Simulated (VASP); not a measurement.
OSZICAR of a VASP run on Rh:

File OSZICAR:
```
...
DAV:  15    -0.268827617741E+02   -0.19471E-04   -0.30695E-05  1552   0.363E-02    0.129E-02
DAV:  16    -0.268828053959E+02   -0.43622E-04   -0.79842E-06  1608   0.182E-02    0.486E-03
DAV:  17    -0.268828714390E+02   -0.66043E-04   -0.65612E-06  1576   0.680E-03    0.303E-03
DAV:  18    -0.268829085035E+02   -0.37064E-04   -0.26016E-06  1568   0.675E-03    0.330E-03
DAV:  19    -0.268829374707E+02   -0.28967E-04   -0.15713E-06  1524   0.417E-03    0.148E-03
DAV:  20    -0.268829517042E+02   -0.14233E-04   -0.10840E-06  1352   0.156E-03    0.381E-04
DAV:  21    -0.268829535197E+02   -0.18155E-05   -0.10419E-07  1204   0.908E-04    0.230E-04
DAV:  22    -0.268829537761E+02   -0.25642E-06   -0.11641E-08  1000   0.348E-04    0.760E-05
DAV:  23    -0.268829538176E+02   -0.41468E-07   -0.23369E-09   920   0.150E-04    0.158E-05
DAV:  24    -0.268829538175E+02    0.32742E-10   -0.32296E-10   872   0.567E-05
   1 F= -.26882954E+02 E0= -.26849437E+02  d E =-.670331E-01
 Linear response reoptimize wavefunctions
DAV:   1    -0.268829538186E+02   -0.10350E-08   -0.13513E-10   864   0.292E-05
DAV:   2    -0.268829538186E+02   -0.14552E-10   -0.29712E-11   760   0.146E-05
 Linear response DOF=           4
 Linear response progress:
  Degree of freedom:   1/  4
       N       E                     dE             d eps       ncg     rms          rms(c)
RMM:   1    -0.361600648153E+00   -0.36160E+00    0.25815E+01  1685   0.594E+01
RMM:   2    -0.489464628710E+00   -0.12786E+00   -0.16028E-01  2437   0.256E+00    0.140E-01
RMM:   3    -0.489224021608E+00    0.24061E-03   -0.46353E-03  2557   0.318E-01    0.641E-02
RMM:   4    -0.488558051715E+00    0.66597E-03   -0.56102E-04  2824   0.126E-01    0.324E-02
RMM:   5    -0.488580316267E+00   -0.22265E-04   -0.90699E-05  2582   0.449E-02    0.981E-02
RMM:   6    -0.488377206766E+00    0.20311E-03   -0.35203E-05  2482   0.311E-02    0.288E-02
RMM:   7    -0.488357421850E+00    0.19785E-04   -0.43351E-05  2405   0.187E-02    0.142E-02
RMM:   8    -0.488361649552E+00   -0.42277E-05   -0.63299E-06  2377   0.130E-02    0.153E-02
RMM:   9    -0.488367757762E+00   -0.61082E-05   -0.56076E-06  2359   0.965E-03    0.103E-03
RMM:  10    -0.488378680894E+00   -0.10923E-04   -0.48533E-07  2892   0.294E-03    0.584E-04
RMM:  11    -0.488380474861E+00   -0.17940E-05    0.61706E-07  2707   0.967E-04    0.232E-04
RMM:  12    -0.488383770781E+00   -0.32959E-05   -0.10419E-06  2772   0.505E-04    0.769E-05
RMM:  13    -0.488383771945E+00   -0.11640E-08   -0.25776E-07  2940   0.229E-04    0.193E-05
RMM:  14    -0.488383736813E+00    0.35133E-07   -0.65267E-08  3044   0.121E-04    0.687E-06
RMM:  15    -0.488383685356E+00    0.51457E-07    0.56609E-08  2844   0.765E-05    0.322E-06
RMM:  16    -0.488383681830E+00    0.35257E-08    0.13854E-07  2841   0.553E-05    0.199E-06
RMM:  17    -0.488383697203E+00   -0.15373E-07   -0.22111E-07  2634   0.424E-05    0.103E-06
RMM:  18    -0.488383708688E+00   -0.11485E-07    0.81809E-08  2282   0.318E-05    0.752E-07
RMM:  19    -0.488383720544E+00   -0.11856E-07    0.17604E-08  2182   0.253E-05    0.426E-07
RMM:  20    -0.488383729445E+00   -0.89008E-08    0.18622E-08  2144   0.203E-05    0.222E-07
 Linear response progress:
  Degree of freedom:   2/  4
       N       E                     dE             d eps       ncg     rms          rms(c)
RMM:   1    -0.521156713522E+00   -0.52116E+00    0.26147E+01  1548   0.596E+01
RMM:   2    -0.655996049445E+00   -0.13484E+00   -0.16952E-01  2193   0.264E+00    0.221E-01
RMM:   3    -0.656466825724E+00   -0.47078E-03   -0.52265E-03  2246   0.353E-01    0.191E-01
RMM:   4    -0.658510545005E+00   -0.20437E-02   -0.17164E-03  2392   0.208E-01    0.527E-01
RMM:   5    -0.656687424017E+00    0.18231E-02   -0.75768E-04  2188   0.135E-01    0.242E-01
RMM:   6    -0.655852236987E+00    0.83519E-03   -0.72800E-04  2154   0.150E-01    0.494E-02
RMM:   7    -0.655947138290E+00   -0.94901E-04   -0.15523E-04  2167   0.618E-02    0.993E-02
RMM:   8    -0.655779341449E+00    0.16780E-03   -0.47638E-05  2126   0.393E-02    0.167E-02
RMM:   9    -0.655739182149E+00    0.40159E-04   -0.36092E-06  2380   0.132E-02    0.194E-03
RMM:  10    -0.655738602884E+00    0.57927E-06   -0.90437E-06  2646   0.460E-03    0.859E-04
RMM:  11    -0.655741148902E+00   -0.25460E-05   -0.26234E-06  2514   0.165E-03    0.350E-04
RMM:  12    -0.655742911888E+00   -0.17630E-05   -0.21002E-06  2475   0.884E-04    0.142E-04
RMM:  13    -0.655742872615E+00    0.39273E-07   -0.13618E-06  2354   0.499E-04    0.693E-05
RMM:  14    -0.655742687423E+00    0.18519E-06   -0.86607E-07  2544   0.306E-04    0.362E-05
RMM:  15    -0.655742568560E+00    0.11886E-06    0.13815E-07  2354   0.218E-04    0.240E-05
RMM:  16    -0.655742648186E+00   -0.79626E-07   -0.62862E-07  2405   0.136E-04    0.119E-05
RMM:  17    -0.655742688264E+00   -0.40078E-07   -0.38728E-07  2444   0.986E-05    0.959E-06
RMM:  18    -0.655742702468E+00   -0.14204E-07   -0.53708E-07  2530   0.810E-05    0.869E-06
RMM:  19    -0.655742721846E+00   -0.19377E-07   -0.18863E-07  2362   0.621E-05    0.343E-06
RMM:  20    -0.655742725577E+00   -0.37314E-08   -0.27271E-07  2384   0.402E-05    0.210E-06
RMM:  21    -0.655742729574E+00   -0.39972E-08   -0.15373E-07  2143   0.262E-05    0.251E-06
RMM:  22    -0.655742729273E+00    0.30163E-09    0.84099E-09  1100   0.188E-05    0.411E-06
 Linear response progress:
  Degree of freedom:   3/  4
       N       E                     dE             d eps       ncg     rms          rms(c)
RMM:   1    -0.361285614017E+00   -0.36129E+00    0.25807E+01  1685   0.584E+01
RMM:   2    -0.490329973975E+00   -0.12904E+00   -0.16441E-01  2387   0.249E+00    0.126E-01
RMM:   3    -0.490334485010E+00   -0.45110E-05   -0.41275E-03  2539   0.305E-01    0.569E-02
RMM:   4    -0.489961621946E+00    0.37286E-03   -0.56128E-04  2817   0.113E-01    0.157E-01
RMM:   5    -0.489715567999E+00    0.24605E-03   -0.10904E-04  2426   0.480E-02    0.223E-02
RMM:   6    -0.489570509564E+00    0.14506E-03   -0.31836E-05  2614   0.229E-02    0.210E-02
RMM:   7    -0.489559067372E+00    0.11442E-04   -0.37549E-06  2415   0.148E-02    0.101E-02
RMM:   8    -0.489561306402E+00   -0.22390E-05   -0.87283E-06  2417   0.910E-03    0.737E-03
RMM:   9    -0.489563145556E+00   -0.18392E-05    0.51995E-07  2423   0.593E-03    0.125E-03
RMM:  10    -0.489576230993E+00   -0.13085E-04   -0.56865E-07  2806   0.237E-03    0.499E-04
RMM:  11    -0.489578828215E+00   -0.25972E-05   -0.44422E-07  2871   0.979E-04    0.239E-04
RMM:  12    -0.489579431932E+00   -0.60372E-06    0.54190E-08  2846   0.519E-04    0.578E-05
RMM:  13    -0.489579427565E+00    0.43662E-08   -0.48066E-07  2792   0.313E-04    0.211E-05
RMM:  14    -0.489579408721E+00    0.18844E-07   -0.13579E-07  2839   0.216E-04    0.152E-05
RMM:  15    -0.489579446589E+00   -0.37868E-07   -0.21476E-07  2862   0.159E-04    0.745E-06
RMM:  16    -0.489579494474E+00   -0.47885E-07    0.94202E-08  2785   0.117E-04    0.508E-06
RMM:  17    -0.489579563886E+00   -0.69412E-07   -0.13425E-07  2692   0.882E-05    0.233E-06
RMM:  18    -0.489579616182E+00   -0.52295E-07   -0.29599E-08  2699   0.686E-05    0.155E-06
RMM:  19    -0.489579640446E+00   -0.24264E-07   -0.77423E-08  2713   0.526E-05    0.747E-07
RMM:  20    -0.489579646061E+00   -0.56151E-08    0.90835E-08  2345   0.403E-05    0.866E-07
 Linear response progress:
  Degree of freedom:   4/  4
       N       E                     dE             d eps       ncg     rms          rms(c)
RMM:   1    -0.494407580685E+00   -0.49441E+00    0.28502E+01  1548   0.598E+01
RMM:   2    -0.632002976449E+00   -0.13760E+00   -0.17957E-01  2180   0.257E+00    0.241E-01
RMM:   3    -0.657296990867E+00   -0.25294E-01   -0.12385E-02  2202   0.515E-01    0.173E+00
RMM:   4    -0.632907962385E+00    0.24389E-01   -0.38789E-03  2162   0.342E-01    0.269E-01
RMM:   5    -0.632857390587E+00    0.50572E-04   -0.12521E-03  2209   0.183E-01    0.244E-01
RMM:   6    -0.632550706884E+00    0.30668E-03   -0.31038E-04  2147   0.106E-01    0.876E-02
RMM:   7    -0.632515831540E+00    0.34875E-04   -0.25874E-04  2174   0.870E-02    0.860E-02
RMM:   8    -0.632384877444E+00    0.13095E-03   -0.97277E-05  2131   0.593E-02    0.105E-02
RMM:   9    -0.632335035988E+00    0.49841E-04   -0.14870E-05  2436   0.161E-02    0.584E-03
RMM:  10    -0.632331423004E+00    0.36130E-05   -0.20637E-06  2380   0.584E-03    0.123E-03
RMM:  11    -0.632334969275E+00   -0.35463E-05   -0.51895E-08  2468   0.231E-03    0.593E-04
RMM:  12    -0.632339595982E+00   -0.46267E-05   -0.69244E-07  2411   0.961E-04    0.322E-04
RMM:  13    -0.632342492583E+00   -0.28966E-05   -0.56115E-07  2569   0.527E-04    0.177E-04
RMM:  14    -0.632343115354E+00   -0.62277E-06   -0.25967E-07  2346   0.337E-04    0.920E-05
RMM:  15    -0.632344014311E+00   -0.89896E-06   -0.12871E-07  2535   0.398E-04    0.743E-05
RMM:  16    -0.632344297746E+00   -0.28344E-06   -0.58317E-08  2379   0.175E-04    0.280E-05
RMM:  17    -0.632344447360E+00   -0.14961E-06   -0.75573E-08  2369   0.108E-04    0.133E-05
RMM:  18    -0.632344356036E+00    0.91323E-07   -0.60389E-08  2356   0.763E-05    0.100E-05
RMM:  19    -0.632344338923E+00    0.17113E-07    0.80769E-09  2358   0.484E-05    0.529E-06
RMM:  20    -0.632344335937E+00    0.29855E-08    0.62299E-10  2377   0.335E-05    0.271E-06
 Linear response finished
```

Task: Which electronic solver shows in the log?

Result: It is blocked Davidson (ALGO = Normal, or the opening steps of other solvers) for the ground state. The lines marked RMM come from the linear-response part that follows (IBRION = 8), and don't point to ALGO = Fast or VeryFast. The INCAR had ALGO = Normal.

Task: Can the final energy be trusted as converged?

Result: Self-consistency was reached. It stopped with EDIFF = 1E-8, NELM = 100 (PBE GGA, plane waves, VASP's PBE PAW potentials (set 64)).  The cell holds a wide vacuum, so values per volume refer to the whole cell.

The cell is a sheet with vacuum, built from a generated structure.
